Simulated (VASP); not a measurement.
Level of theory: PBE GGA, VASP's PBE PAW potentials (set 64) (plane waves; VASP).

Input for VASP

INCAR:
```
ALGO=Normal
EDIFF=1E-7
EDIFFG=-0.01
ENCUT=480
GGA=PE
IBRION=2
ISIF=3
ISMEAR=0
LASPH=.TRUE.
LCHARG=.FALSE.
LMAXMIX=4
LREAL=.FALSE.
LWAVE=.FALSE.
NELM=100
NSW=40
PREC=Accurate
PSTRESS=300
SIGMA=0.05
SYSTEM=PbSe
```

KPOINTS:
```
Automatic mesh
0
Gamma
8 8 8
0 0 0
```

File POSCAR:
```
PbSe
1.0
  0.0000000000   2.7940861899   2.7940861899
  2.7940861899   0.0000000000   2.7940861899
  2.7940861899   2.7940861899   0.0000000000
Pb Se
1 1
Cartesian
  0.0000000000   0.0000000000   0.0000000000
  2.7940861899   2.7940861899   2.7940861899
```

POTCAR, in this order: Pb_d Se (PBE.64 set). Program: vasp_std.

The run wrote:

OUTCAR:
```
 ion  position               nearest neighbor table
   1  0.000  0.000  0.000-   2 2.79   2 2.79   2 2.79   2 2.79   2 2.79   2 2.79
   2  0.500  0.500  0.500-   1 2.79   1 2.79   1 2.79   1 2.79   1 2.79   1 2.79
  LATTYP: Found a face centered cubic cell.
 ALAT       =     5.5881723798
 Subroutine PRICEL returns:
 Original cell was already a primitive cell.
 Subroutine GETGRP returns: Found 48 space group operations
The static configuration has the point symmetry O_h .
The dynamic configuration has the point symmetry O_h .
 Subroutine INISYM returns: Found 48 space group operations
 Subroutine IBZKPT returns following result:
 Found     29 irreducible k-points:

 Following reciprocal coordinates:
            Coordinates               Weight
  0.000000  0.000000  0.000000      1.000000
  0.125000  0.000000  0.000000      8.000000
  0.250000  0.000000  0.000000      8.000000
  0.375000  0.000000  0.000000      8.000000
  0.500000  0.000000  0.000000      4.000000
  0.125000  0.125000  0.000000      6.000000
  0.250000  0.125000  0.000000     24.000000
  0.375000  0.125000  0.000000     24.000000
  0.500000  0.125000  0.000000     24.000000
...
```

**OSZICAR**
```
       N       E                     dE             d eps       ncg     rms          rms(c)
DAV:   1     0.162350660592E+03    0.16235E+03   -0.96223E+03   812   0.148E+03
DAV:   2     0.489108620337E+01   -0.15746E+03   -0.15399E+03   848   0.366E+02
DAV:   3    -0.698287583290E+01   -0.11874E+02   -0.11565E+02  1088   0.104E+02
DAV:   4    -0.721301951426E+01   -0.23014E+00   -0.23009E+00   904   0.162E+01
DAV:   5    -0.722006208701E+01   -0.70426E-02   -0.70425E-02  1152   0.297E+00    0.434E+00
DAV:   6    -0.705370174308E+01    0.16636E+00   -0.33548E-01  1272   0.658E+00    0.272E+00
DAV:   7    -0.704188312734E+01    0.11819E-01   -0.10914E-01  1038   0.240E+00    0.101E+00
DAV:   8    -0.704262828371E+01   -0.74516E-03   -0.10143E-02  1022   0.149E+00    0.144E-01
DAV:   9    -0.704270376543E+01   -0.75482E-04   -0.64754E-04  1072   0.386E-01    0.838E-02
DAV:  10    -0.704270428172E+01   -0.51629E-06   -0.10658E-04  1076   0.133E-01    0.222E-02
DAV:  11    -0.704270848404E+01   -0.42023E-05   -0.35159E-05  1084   0.897E-02    0.235E-02
DAV:  12    -0.704270619182E+01    0.22922E-05   -0.31111E-06   914   0.147E-02    0.425E-03
DAV:  13    -0.704270605999E+01    0.13183E-06   -0.99410E-07  1074   0.136E-02    0.593E-04
DAV:  14    -0.704270617964E+01   -0.11965E-06   -0.65946E-08   510   0.233E-03    0.518E-04
DAV:  15    -0.704270620427E+01   -0.24625E-07   -0.44100E-09   466   0.841E-04
   1 F= 0.11261277E+01 E0= 0.11261277E+01  d E =0.112613E+01
```

File OUTCAR:
```
------------------------ aborting loop because EDIFF is reached ----------------------------------------
  FORCE on cell =-STRESS in cart. coord.  units (eV):
  Direction    XX          YY          ZZ          XY          YZ          ZX
  --------------------------------------------------------------------------------------
  Total        8.1624893      8.1624893      8.1624893      0.0000000      0.0000000      0.0000000
  in kB      299.7669971    299.7669971    299.7669971      0.0000000      0.0000000      0.0000000
  external PRESSURE =      -0.2330029 kB  Pullay stress =     300.0000000 kB
  volume of cell :       43.63
      direct lattice vectors                 reciprocal lattice vectors
     0.000000000  2.794086190  2.794086190    -0.178949383  0.178949383  0.178949383
     2.794086190  0.000000000  2.794086190     0.178949383 -0.178949383  0.178949383
     2.794086190  2.794086190  0.000000000     0.178949383  0.178949383 -0.178949383
  FREE ENERGIE OF THE ION-ELECTRON SYSTEM (eV)
  ---------------------------------------------------
  free  energy   TOTEN  =        -7.0427062043 eV

  energy  without entropy=       -7.0427062043  energy(sigma->0) =       -7.04270620
  enthalpy is  TOTEN    =         1.1261276741 eV   P V=        8.1688338784

 reached required accuracy - stopping structural energy minimisation
```
(Selected blocks of OUTCAR.)

The compound is PbSe in the rock salt structure. It was relaxed first under an external pressure of 30 GPa. Symmetry holds the rock salt structure here; real PbSe has changed to another phase well below this pressure.
